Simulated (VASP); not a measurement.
Given:

```xyz
3
Lattice="0.0000 3.3802 3.3802 3.3802 0.0000 3.3802 3.3802 3.3802 0.0000" Properties=species:S:1:pos:R:3 pbc="T T T"
Mg     1.7015     1.6796     1.6850
Mg     5.0794     5.0633     5.0717
Sn    -0.0206     0.0174     0.0036
```

The numbers are results of LDA (Ceperley-Alder, Perdew-Zunger), VASP's LDA PAW potentials (set 64) (plane waves; VASP), not measurements. Run with 300 eV cut-off, 6×6×6 Γ-centred mesh, Fermi-Dirac smearing of 0.050 eV, potentials Mg Sn_d.

At this cut-off the stress carries a Pulay error, which pulls relaxed volumes low. Unless said otherwise, spin-orbit coupling is left out, though it shifts the bands of the heavy elements here.

Problem. What does the run give for the energy per atom (σ→0), pressure, band gap (on the k-mesh) with the smallest direct gap where there is one?

Solution. 
```json
{
 "band gap (on the k-mesh)": "none (metal, semimetal or under 0.01 eV)",
 "energy per atom (σ→0)": "-2.961 eV/atom",
 "pressure": "-2.22 GPa"
}
```

Only differences to runs with the same potentials and settings are physical.

The structure comes from a computed database's Mg2Sn entry; how it stands against other phases isn't given here. The cell was not relaxed at this level, atoms are displaced from their ideal sites.
